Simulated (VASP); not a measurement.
Method: PBEsol GGA, VASP's PBE PAW potentials (set 64) (plane waves; VASP).

The input files of a VASP run:

KPOINTS:
```
Automatic mesh
0
gamma
 12 12 12
0 0 0
```

**INCAR**
```
SYSTEM  =  Ga
PREC  =  Accurate; ENCUT  =  400; LREAL  =  F
LASPH  =  T
EDIFF  =  1E-6; NELM  =  100; ALGO  =  Normal
LMAXMIX  =  4
ISMEAR  =  1; SIGMA  =  0.1
GGA  =  PS
IBRION  =  2; NSW  =  60; ISIF  =  3
EDIFFG  =  -0.01
LWAVE  =  F; LCHARG  =  F
```

POSCAR:
```
Ga
1
    2.6633928400    -0.0000000000     0.0000000000
   -0.0000000000     2.6633928400    -0.0000000000
   -0.0000000000     0.0000000000     2.6633928400
Ga
1
Direct
  0.0000000000   0.0000000000   0.0000000000
```

POTCAR, in this order: Ga_d (PBE.64 set). Program: vasp_std.

Output of the run:

File OSZICAR:
```
       N       E                     dE             d eps       ncg     rms          rms(c)
DAV:   1     0.340163023975E+02    0.34016E+02   -0.63982E+03  1688   0.193E+03
DAV:   2    -0.200197983421E+01   -0.36018E+02   -0.35197E+02  1724   0.228E+02
DAV:   3    -0.329976809352E+01   -0.12978E+01   -0.12964E+01  2018   0.412E+01
DAV:   4    -0.330993833034E+01   -0.10170E-01   -0.10169E-01  1932   0.389E+00
DAV:   5    -0.331007358862E+01   -0.13526E-03   -0.13525E-03  2040   0.393E-01    0.107E+00
DAV:   6    -0.327425720494E+01    0.35816E-01   -0.89062E-02  1968   0.640E+00    0.485E-01
DAV:   7    -0.326909428715E+01    0.51629E-02   -0.10452E-02  2006   0.187E+00    0.155E-01
DAV:   8    -0.326836358562E+01    0.73070E-03   -0.86408E-04  2166   0.542E-01    0.113E-02
DAV:   9    -0.326836593767E+01   -0.23520E-05   -0.90231E-06  1866   0.453E-02    0.346E-03
DAV:  10    -0.326836592626E+01    0.11401E-07   -0.70261E-07  1152   0.178E-02
   1 F= -.32683659E+01 E0= -.32683758E+01  d E =-.326837E+01
       N       E                     dE             d eps       ncg     rms          rms(c)
DAV:   1    -0.327555525517E+01   -0.71893E-02   -0.91254E-02  1784   0.626E+00    0.486E-01
DAV:   2    -0.326990166480E+01    0.56536E-02   -0.11096E-02  1854   0.229E+00    0.214E-01
DAV:   3    -0.326866497355E+01    0.12367E-02   -0.12762E-03  1832   0.729E-01    0.532E-02
DAV:   4    -0.326849339799E+01    0.17158E-03   -0.11791E-04  2402   0.212E-01    0.115E-03
DAV:   5    -0.326849348915E+01   -0.91155E-07   -0.29552E-07  1114   0.744E-03
   2 F= -.32684935E+01 E0= -.32684991E+01  d E =-.127563E-03
       N       E                     dE             d eps       ncg     rms          rms(c)
DAV:   1    -0.326879667750E+01   -0.30328E-03   -0.39100E-03  1778   0.131E+00    0.100E-01
DAV:   2    -0.326855611253E+01    0.24056E-03   -0.46163E-04  1860   0.462E-01    0.443E-02
DAV:   3    -0.326850251488E+01    0.53598E-04   -0.57847E-05  1824   0.155E-01    0.107E-02
DAV:   4    -0.326849510792E+01    0.74070E-05   -0.53991E-06  1992   0.461E-02    0.276E-04
DAV:   5    -0.326849512707E+01   -0.19155E-07   -0.29197E-08   894   0.208E-03
   3 F= -.32684951E+01 E0= -.32685021E+01  d E =-.129201E-03
```

OUTCAR:
```
------------------------ aborting loop because EDIFF is reached ----------------------------------------
  FORCE on cell =-STRESS in cart. coord.  units (eV):
  Direction    XX          YY          ZZ          XY          YZ          ZX
  --------------------------------------------------------------------------------------
  Total       -0.0070199     -0.0070199     -0.0070199     -0.0000000     -0.0000000     -0.0000000
  in kB       -0.5985506     -0.5985506     -0.5985506     -0.0000000     -0.0000000     -0.0000000
  external PRESSURE =      -0.5985506 kB  Pullay stress =       0.0000000 kB
  volume of cell :       18.79
      direct lattice vectors                 reciprocal lattice vectors
     2.658560120 -0.000000000 -0.000000000     0.376143459  0.000000000 -0.000000000
    -0.000000000  2.658560120 -0.000000000     0.000000000  0.376143459 -0.000000000
     0.000000000  0.000000000  2.658560120     0.000000000  0.000000000  0.376143459
 POSITION                                       TOTAL-FORCE (eV/Angst)
 -----------------------------------------------------------------------------------
      0.00000      0.00000      0.00000        -0.000000     -0.000000      0.000000
 -----------------------------------------------------------------------------------
    total drift:                               -0.000000      0.000000     -0.000000
  FREE ENERGIE OF THE ION-ELECTRON SYSTEM (eV)
  ---------------------------------------------------
  free  energy   TOTEN  =        -3.2684951271 eV

  energy  without entropy=       -3.2685161162  energy(sigma->0) =       -3.26850212

 reached required accuracy - stopping structural energy minimisation
```
(Selected blocks of OUTCAR.)

CONTCAR:
```
Ga
   1.00000000000000
     2.6585601199332207   -0.0000000000000000   -0.0000000000000000
    -0.0000000000000000    2.6585601199332207   -0.0000000000000000
     0.0000000000000000    0.0000000000000000    2.6585601199332207
  Ga
     1
Direct
     0.0000000000000000    0.0000000000000000    0.0000000000000000
```

File OUTCAR:
```
 val. band max:        5.0075211408   @ k =   0.5000   0.5000   0.1667

 cond. band min:       5.2111310795   @ k =   0.5000   0.3333   0.3333


 Fermi energy:         5.0142351698

 k-point     1 :       0.0000    0.0000    0.0000
  band No.  band energies     occupation
      1      -9.9768      2.00000
      2      -9.9768      2.00000
      3      -9.3727      2.00000
      4      -9.3727      2.00000
      5      -9.3727      2.00000
      6      -5.8579      2.00000
      7      14.5505      0.00000
      8      14.5505      0.00000
      9      14.5505      0.00000
     10      17.4818      0.00000

 k-point     2 :       0.0833    0.0000    0.0000
  band No.  band energies     occupation
      1      -9.9737      2.00000
      2      -9.9501      2.00000
      3      -9.3842      2.00000
      4      -9.3842      2.00000
      5      -9.3720      2.00000
      6      -5.7099      2.00000
      7      12.4917      0.00000
      8      14.7068      0.00000
      9      14.7068      0.00000
     10      17.6056      0.00000

 k-point     3 :       0.1667    0.0000    0.0000
  band No.  band energies     occupation
      1      -9.9648      2.00000
      2      -9.8788      2.00000
      3      -9.4149      2.00000
      4      -9.4149      2.00000
      5      -9.3694      2.00000
      6      -5.2619      2.00000
      7       9.5679      0.00000
      8      15.1669      0.00000
      9      15.1669      0.00000
     10      17.9779      0.00000

 k-point     4 :       0.2500    0.0000    0.0000
  band No.  band energies     occupation
      1      -9.9528      2.00000
      2      -9.7859      2.00000
      3      -9.4566      2.00000
      4      -9.4566      2.00000
      5      -9.3658      2.00000
      6      -4.5081      2.00000
      7       6.7811     -0.00000
      8      15.9005      0.00000
      9      15.9005      0.00000
     10      18.6001      0.00000

 k-point     5 :       0.3333    0.0000    0.0000
...
```

The structure was generated: Ga was put into the simple-cubic type (Pm-3m), which need not be its known phase. This run relaxes it. Symmetry was kept, so distortions that lower it aren't found. The start is the result of an earlier pass.
